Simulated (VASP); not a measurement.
A 63-atom supercell of GaAs (zinc blende) holds Si on the Ga site with a neighbouring As vacancy in charge state -2. It is relaxed twice, once without spin polarisation (0 μB) and once with the total moment held at 2 μB. In the 2 μB run the smearing shares the top spin-up electron between two nearly degenerate levels, so this is not a state with whole-number occupations. These are PBE GGA, VASP's PBE PAW potentials (set 64) (plane waves; VASP) values and carry that method's errors. Settings: PREC = Normal, LREAL = Auto, ISYM = 0, NELECT = 254.0, EDIFF = 1E-5, 400 eV cut-off, 1×1×1 Γ-centred mesh, Gaussian smearing of 0.050 eV, potentials Ga As Si.

The cell is charged, with a uniform compensating background. The supercell is sampled at Γ alone, which is coarse: total energies, pressure and levels can be off, energies of defects by several tenths of an eV.

Task: Which spin state lies lower, and by how much?

Result: The state with 0 μB lies lower, by 0.16 eV.

The cell is a supercell with a defect, built from GaAs (zinc blende).
